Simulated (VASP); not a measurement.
A convergence study with VASP on SnTe (rock salt): one setting is varied, all else stays as given below, so the limit is that of these other settings.

```yaml
crystal:
  lattice:
    - [0.00000, 3.16000, 3.16000]
    - [3.16000, 0.00000, 3.16000]
    - [3.16000, 3.16000, 0.00000]
  atoms:
    - { symbol: Sn, position: [0.00000, 0.00000, 0.00000] }
    - { symbol: Te, position: [0.50000, 0.50000, 0.50000] }
```

Calculation: PBEsol GGA, VASP's PBE PAW potentials (set 64) (plane waves; VASP 6.6.1). The tightest run used: 550 eV cut-off, 10×10×10 Γ-centred mesh, tetrahedra with Blöchl corrections, potentials Sn_d Te.

Unless said otherwise, spin-orbit coupling is left out, though it shifts the bands of the heavy elements here. Gaps are read on the run's mesh, which can miss a band edge.

Question: The settings run are 3×3×3 mesh; 4×4×4 mesh; 5×5×5 mesh; 6×6×6 mesh; 7×7×7 mesh; 8×8×8 mesh; 9×9×9 mesh; 10×10×10 mesh. From which on does the stress (every component) stay within 0.1 GPa of the tightest run?

Answer: From 5×5×5 mesh on: it is off by 0.07 there and by no more than 0.1 in any finer run, while 4×4×4 mesh is off by 0.75.
| setting | E (eV/atom) | pressure (GPa) | gap on the mesh (eV) | irreducible k-points | difference judged (GPa) |
|---|---|---|---|---|---|
| 3×3×3 mesh | -4.2169 | -0.76 | 1.580 | 4 | 0.08 |
| 4×4×4 mesh | -4.1709 | -1.43 | 0.110 | 8 | 0.75 |
| 5×5×5 mesh | -4.1721 | -0.76 | 0.887 | 10 | 0.07 |
| 6×6×6 mesh | -4.1694 | -0.76 | 0.116 | 16 | 0.08 |
| 7×7×7 mesh | -4.1713 | -0.75 | 0.659 | 20 | 0.07 |
| 8×8×8 mesh | -4.1681 | -0.69 | 0.117 | 29 | 0.00 |
| 9×9×9 mesh | -4.1696 | -0.69 | 0.516 | 35 | 0.00 |
| 10×10×10 mesh | -4.1686 | -0.69 | 0.116 | 47 | 0.00 |

Left out are rungs that failed or repeat a setting and relaxations that didn't move; long series are thinned to 24 rows.

The compound is SnTe in the rock salt structure, which distorts at low temperature. The cell was not relaxed at this level.
